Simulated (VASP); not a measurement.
A convergence study with VASP on Ag (fcc): one setting is varied, all else stays as given below, so the limit is that of these other settings. Each run relaxes cell and ions from the cell shown.

```xyz
1
Lattice="0.0000 2.0450 2.0450 2.0450 0.0000 2.0450 2.0450 2.0450 0.0000" Properties=species:S:1:pos:R:3 pbc="T T T"
Ag     0.0000     0.0000     0.0000
```

Calculation: PBEsol GGA, VASP's PBE PAW potentials (set 64) (plane waves; VASP 6.6.1). The tightest run used: 550 eV cut-off, 20×20×20 Γ-centred mesh, first-order Methfessel-Paxton smearing of 0.10 eV, potentials Ag.

```csv
setting,relaxed volume (Å³/atom),E (eV/atom),irreducible k-points
2×2×2 mesh,20.009,-1.4315,3
3×3×3 mesh,16.171,-3.6449,4
4×4×4 mesh,16.792,-3.1219,8
5×5×5 mesh,16.493,-3.4317,10
6×6×6 mesh,16.736,-3.2359,16
7×7×7 mesh,16.566,-3.3612,20
8×8×8 mesh,16.709,-3.2764,29
9×9×9 mesh,16.595,-3.3287,35
10×10×10 mesh,16.660,-3.2937,47
```

**Question.** These are the cheaper rows. Estimate the results at 20×20×20 mesh, and how far the last row shown lies from them.

**Answer.** 
| quantity | tightest run | last row shown is off by |
|---|---|---|
| relaxed volume (Å³/atom) | 16.625 | 0.035 |
| E (eV/atom) | -3.3120 | 0.0183 |

The compound is Ag in the fcc structure.
